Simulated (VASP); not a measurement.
Output of a VASP run:

OSZICAR:
```
       N       E                     dE             d eps       ncg     rms          rms(c)
DAV:   1    -0.180888575821E+02   -0.18089E+02   -0.13319E-04  1380   0.390E-02    0.116E-02
DAV:   2    -0.180888781695E+02   -0.20587E-04   -0.54744E-04   937   0.539E-02    0.143E-02
DAV:   3    -0.180888327847E+02    0.45385E-04   -0.19276E-04   811   0.293E-02    0.215E-03
DAV:   4    -0.180888327227E+02    0.61999E-07   -0.28651E-06   842   0.724E-03
   1 F= -.18088833E+02 E0= -.18087761E+02  d E =-.321519E-02
```

OUTCAR:
```
------------------------ aborting loop because EDIFF is reached ----------------------------------------
  FORCE on cell =-STRESS in cart. coord.  units (eV):
  Direction    XX          YY          ZZ          XY          YZ          ZX
  --------------------------------------------------------------------------------------
  Total       -0.9781807     -2.2255837     -1.7410471      0.0000000      0.0000000      0.0041056
  in kB       -3.7868132     -8.6158620     -6.7400842      0.0000000      0.0000000      0.0158937
  external PRESSURE =      -6.3809198 kB  Pullay stress =       0.0000000 kB
  volume of cell :      413.86
      direct lattice vectors                 reciprocal lattice vectors
     2.969690205  0.000000000  0.000000000     0.336735461  0.000000000  0.000000000
     0.000000000  4.849482924  0.000000000     0.000000000  0.206207552  0.000000000
     0.000000000  0.000000000 28.737514827     0.000000000  0.000000000  0.034797720
 POSITION                                       TOTAL-FORCE (eV/Angst)
 -----------------------------------------------------------------------------------
      1.41355      3.63711      8.11188        -0.015920     -0.000000     -0.009148
      2.55861      1.21237      9.47800         0.021555      0.000000     -0.007159
      0.49135      3.63711     10.79368         0.000767     -0.000000      0.023816
      1.48120      1.21237     12.28082        -0.007521     -0.000000     -0.000549
      2.48598      3.63711     13.63581         0.009414     -0.000000      0.000095
      0.48371      1.21237     15.10171        -0.009414     -0.000000     -0.000095
      1.48849      3.63711     16.45670         0.007521     -0.000000      0.000549
      2.47834      1.21237     17.94384        -0.000767     -0.000000     -0.023816
      0.41108      3.63711     19.25951        -0.021555     -0.000000      0.007159
      1.55614      1.21237     20.62563         0.015920     -0.000000      0.009148
 -----------------------------------------------------------------------------------
    total drift:                                0.000000      0.000000     -0.000000
  FREE ENERGIE OF THE ION-ELECTRON SYSTEM (eV)
  ---------------------------------------------------
  free  energy   TOTEN  =       -18.0888327227 eV

  energy  without entropy=      -18.0856175281  energy(sigma->0) =      -18.08776099

 total charge

# of ion       s       p       d       tot
------------------------------------------
    1        2.035   0.028   0.000   2.063
    2        2.032   0.039   0.000   2.071
    3        2.031   0.043   0.000   2.074
    4        2.031   0.041   0.000   2.072
    5        2.031   0.041   0.000   2.072
    6        2.031   0.041   0.000   2.072
    7        2.031   0.041   0.000   2.072
    8        2.031   0.043   0.000   2.074
    9        2.032   0.039   0.000   2.071
   10        2.035   0.028   0.000   2.063
--------------------------------------------------
tot         20.320   0.385   0.000  20.704
```
(Selected blocks of OUTCAR.)

POSCAR:
```
Li(211) slab
1
    2.9696902048     0.0000000000     0.0000000000
    0.0000000000     4.8494829235     0.0000000000
    0.0000000000     0.0000000000    28.7375148268
Li
10
Direct
  0.4759909327   0.7500000000   0.2822750732
  0.8615763512   0.2500000000   0.3298128627
  0.1654538032   0.7500000000   0.3755952920
  0.4987733478   0.2500000000   0.4273444393
  0.8371164106   0.7500000000   0.4744950618
  0.1628835894   0.2500000000   0.5255049382
  0.5012266522   0.7500000000   0.5726555607
  0.8345461968   0.2500000000   0.6244047080
  0.1384236488   0.7500000000   0.6701871373
  0.5240090673   0.2500000000   0.7177249268
```

**Question.** Reconstruct the remaining input files.

**Answer.** This is not unique; one that fits is the input of the run itself, PBE GGA, plane waves, VASP's PBE PAW potentials (set 64).

### KPOINTS
```
Automatic mesh
0
Gamma
9 6 1
0 0 0
```

INCAR:
```
SYSTEM = Li(211) slab
PREC = Normal
ENCUT = 450
EDIFF = 1E-6
NELM = 100
ALGO = Normal
LREAL = .FALSE.
LASPH = .TRUE.
ISMEAR = 1
SIGMA = 0.1
GGA = PE
LWAVE = .FALSE.
LCHARG = .FALSE.
NELMIN = 4
LDIPOL = .TRUE.
IDIPOL = 3
DIPOL = 0.5 0.5 0.5
LVHAR = .TRUE.
LORBIT = 11
```

POTCAR, in this order: Li_sv (PBE.64 set). Program: vasp_std. Read from the step before: WAVECAR.

At this cut-off the stress carries a Pulay error, which pulls relaxed volumes low.

The cell is a thin slab with vacuum, built from Li (bcc): (211) face.
